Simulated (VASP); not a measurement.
VASP runs on HgTe (zinc blende) share one base input (PBE GGA, plane waves, VASP's PBE PAW potentials (set 64)) and change the settings named in each case.

KPOINTS:
```
Automatic mesh
0
Gamma
6 6 6
0 0 0
```

INCAR:
```
SYSTEM = HgTe
PREC = Accurate; ENCUT = 400; LREAL = .FALSE.
LASPH = .TRUE.
EDIFF = 1E-6; NELM = 100; ALGO = Normal
LMAXMIX = 6
ISMEAR = 0; SIGMA = 0.05
GGA = PE
ISIF = 2
LWAVE = .FALSE.; LCHARG = .FALSE.
```

**POSCAR**
```
HgTe
1
    0.0000000000     3.1837820000     3.2915700000
    3.3232300000     0.0000000000     3.2915700000
    3.3232300000     3.1837820000     0.0000000000
Hg Te
1 1
Direct
  0.0000000000   0.0000000000   0.0000000000
  0.2452560000   0.2547440000   0.2547440000
```

POTCAR, in this order: Hg Te (PBE.64 set). Program: vasp_std.

```tsv
change	E(σ→0) (eV/atom)	pressure (GPa)	−TS (eV)	irreducible k-points
base run	-1.8045	2.24	-0.0001	68
KGAMMA = .TRUE., KSPACING = 0.25, KPOINTS file removed	-1.8078	2.21	-0.0001	100
KGAMMA = .FALSE., KSPACING = 0.6, KPOINTS file removed	-1.6606	3.48	-0.0011	10
KGAMMA = .TRUE., KSPACING = 0.3, KPOINTS file removed	-1.8045	2.24	-0.0001	68
KGAMMA = .TRUE., KSPACING = 0.35, KPOINTS file removed	-1.7954	2.34	-0.0002	39
KGAMMA = .TRUE., KSPACING = 0.16, KPOINTS file removed	___	___	___	366
```

### Question
Some entries are withheld; supply them.

### Answer

- KGAMMA = .TRUE., KSPACING = 0.16, KPOINTS file removed, E(σ→0) (eV/atom): -1.8102
- KGAMMA = .TRUE., KSPACING = 0.16, KPOINTS file removed, pressure (GPa): 2.18
- KGAMMA = .TRUE., KSPACING = 0.16, KPOINTS file removed, −TS (eV): 0.0000

Unless said otherwise, spin-orbit coupling is left out, though it shifts the bands of the heavy elements here.

Left out are runs that ran out of time, are held back, or changed the cell or the kind of run, fixed moments of cells without a moment, rows past the twelfth, gaps on odd meshes, pressures of charged cells and columns that move by less than the noise.

The compound is HgTe in the zinc blende structure. The cell was not relaxed at this level, it is distorted from the ideal structure.
